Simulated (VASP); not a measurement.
OSZICAR of a VASP run on CdI2 (1T layered):

**OSZICAR**
```
       N       E                     dE             d eps       ncg     rms          rms(c)
DAV:   1     0.766443081852E+02    0.76644E+02   -0.10291E+04   952   0.107E+03
DAV:   2    -0.693833438223E+02   -0.14603E+03   -0.14384E+03  1165   0.260E+02
DAV:   3    -0.772946459234E+02   -0.79113E+01   -0.79003E+01  1115   0.640E+01
DAV:   4    -0.773933072352E+02   -0.98661E-01   -0.98653E-01  1465   0.659E+00
DAV:   5    -0.773938501397E+02   -0.54290E-03   -0.54288E-03  1241   0.411E-01    0.601E+00
DAV:   6    -0.737550279104E+02    0.36388E+01   -0.31888E+00  1106   0.232E+01    0.747E+00
DAV:   7    -0.728888674626E+02    0.86616E+00   -0.21182E-01  1103   0.533E+00    0.594E+00
DAV:   8    -0.719136358101E+02    0.97523E+00   -0.34017E-01   958   0.553E+00    0.129E+00
DAV:   9    -0.711672350714E+02    0.74640E+00   -0.38626E-01   966   0.516E+00    0.953E-01
DAV:  10    -0.711991763814E+02   -0.31941E-01   -0.14696E-02  1056   0.840E-01    0.935E-01
DAV:  11    -0.713250639420E+02   -0.12589E+00   -0.39692E-02   979   0.159E+00    0.411E-01
DAV:  12    -0.711806161963E+02    0.14445E+00   -0.27512E-01  1119   0.433E+00    0.820E-01
DAV:  13    -0.713042766928E+02   -0.12366E+00   -0.38775E-02   993   0.177E+00    0.487E-01
DAV:  14    -0.713528439485E+02   -0.48567E-01   -0.18341E-02  1098   0.114E+00    0.258E-01
DAV:  15    -0.713638748895E+02   -0.11031E-01   -0.14051E-02  1157   0.995E-01    0.883E-02
DAV:  16    -0.713646810809E+02   -0.80619E-03   -0.84918E-04  1087   0.206E-01    0.682E-02
DAV:  17    -0.713650267473E+02   -0.34567E-03   -0.16743E-04  1020   0.104E-01    0.455E-02
DAV:  18    -0.713651440919E+02   -0.11734E-03   -0.21411E-04  1069   0.139E-01    0.233E-02
DAV:  19    -0.713651814389E+02   -0.37347E-04   -0.51809E-05   980   0.678E-02    0.351E-02
DAV:  20    -0.713651885469E+02   -0.71079E-05   -0.89216E-06  1010   0.266E-02    0.300E-02
DAV:  21    -0.713651989610E+02   -0.10414E-04   -0.58261E-06  1146   0.224E-02    0.147E-02
DAV:  22    -0.713651983979E+02    0.56312E-06   -0.31326E-07   947   0.416E-03    0.125E-02
DAV:  23    -0.713651982578E+02    0.14005E-06   -0.32974E-08   568   0.170E-03    0.119E-02
DAV:  24    -0.713651985007E+02   -0.24290E-06   -0.13920E-08   497   0.967E-04    0.116E-02
DAV:  25    -0.713651979093E+02    0.59145E-06   -0.41207E-06  1023   0.153E-02    0.496E-03
DAV:  26    -0.713651985756E+02   -0.66636E-06   -0.62048E-07  1066   0.631E-03    0.277E-03
DAV:  27    -0.713651987378E+02   -0.16221E-06   -0.88794E-08   752   0.273E-03    0.306E-03
DAV:  28    -0.713651989985E+02   -0.26063E-06   -0.77491E-08   538   0.238E-03    0.202E-03
DAV:  29    -0.713651988618E+02    0.13672E-06   -0.39489E-08   488   0.213E-03    0.141E-03
DAV:  30    -0.713651989138E+02   -0.52036E-07   -0.26120E-08   485   0.145E-03
   1 F= -.71365199E+02 E0= -.71365199E+02  d E =0.000000E+00
       N       E                     dE             ncg
       N       E                     dE             ncg
```

Q: Which electronic solver shows in the log?

A: It is blocked Davidson (ALGO = Normal, or the opening steps of other solvers). The INCAR had ALGO = Normal.

Q: Can the final energy be trusted as converged?

A: The run converged. It stopped with EDIFF = 1E-7, NELM = 100 (r2SCAN meta-GGA, plane waves, VASP's PBE PAW potentials (set 64)).

The compound is CdI2 in the 1T layered structure. It was relaxed first, which changed the volume by +5 %.
